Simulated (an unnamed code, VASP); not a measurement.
# One calculation of WSeS, two programs

INCAR

```
PREC = Accurate
ENCUT = 520
EDIFF = 1E-6
ISMEAR = 0
SIGMA = 0.04
LREAL = F
LASPH = T
NELM = 100
ALGO = Normal
ISIF = 2
LWAVE = F
LCHARG = F
LDIPOL = T
IDIPOL = 3
DIPOL = 0.5 0.5 0.356
GGA = PS
IVDW = 13
NBANDS = 20
```

The input KPOINTS:

```
regular mesh
0
Gamma
  12 12 1
```

POSCAR

```
WSeS
1.0
    3.2130557320      0.0000000000      0.0000000000
   -1.6065278660      2.7825878877      0.0000000000
    0.0000000000      0.0000000000     25.9800000000
S W Se
1 1 1
Direct
    0.6666666667      0.3333333333      0.2949851097
    0.3333333333      0.6666666667      0.3538392325
    0.6666666667      0.3333333333      0.4193078759
```

Input for the unnamed code:

```yaml
crystal:
  lattice:
    - [3.213055732, 0.0, 0.0]
    - [-1.606527866, 2.7825878877, 0.0]
    - [0.0, 0.0, 25.98]
  atoms:
    - { symbol: S, position: [0.6666666667, 0.3333333333, 0.2949851097] }
    - { symbol: W, position: [0.3333333333, 0.6666666667, 0.3538392325] }
    - { symbol: Se, position: [0.6666666667, 0.3333333333, 0.4193078759] }
basis:
  ecutwfc: 420
kpoints:
  mp_grid: { grid: [12, 12, 1] }
hamiltonian:
  xc: pbesol
  dispersion: d4
  pseudopotentials: { kind: paw, paw: { folder: soft_1 } }
scf:
  occupations: { method: gaussian, width: 0.04 }
  n_extra_bands: 7
  max_iter: 160
output:
  forces: true
  eigenvalues: true
  write_density: true
  write_potential: true
  elf: true
  volumetric_format: npy
efield:
  axis: 3
  dipole_correction: true
```

Alike in both runs: task single point; functional PBEsol; dispersion D4; k mesh 12 × 12 × 1; occupations gaussian, width 0.04 eV; no spin polarisation.

```csv
,VASP,unnamed code
version,VASP 6.6.1,unnamed code
potentials or method,"VASP PAW PBE potentials, release 64 (S, W_sv, Se)","scalar-relativistic, plane waves, PAW"
plane-wave cutoff (eV),520,420
valence electrons in the cell,26,36
```

|  | VASP | unnamed code | unnamed code less VASP |
| --- | --- | --- | --- |
| gap on the k mesh at the Fermi level (eV) | 1.80 | 1.80 | +0.001 |
| least direct gap on the mesh (eV) | 1.80 | 1.80 | +0.001 |
| rms of the force components (eV/Å) | 0.030 | 0.006 | -0.0246 |

Atom by atom the forces differ by 0.025 eV/Å (rms over components). The functional is the same, so the differences come from potentials, cutoffs and numerics. The two sets of potentials don't hold the same shells in valence. The unnamed code warned: «pseudo_functional_mismatch».

Caveats: the PAW data sets were made with another functional, which shifts forces and pressure a little (VASP); spin-orbit coupling is left out, which moves the levels of the heavy elements.

Cost of the runs:

|  | unnamed code | VASP |
| --- | --- | --- |
| wall time | 5.3 s | not given |
| run on | 2 threads | 1 core |
| processor | Intel Xeon 6975P-C (Granite Rapids) | AMD EPYC 7R13 (Zen 3) |
| launch command | `dft run input.yaml --threads 2 --pin off --max-ram 5120MiB --backend cpu --events-out ev --progress --plain --runs-dir out` | `mpirun -np 1 vasp_std > vasp.out` |

Each time is that of a single run on a shared host, so it is rough. A time includes anything else that the run computed. The unnamed code was a development build. These times show the scale of the cost.
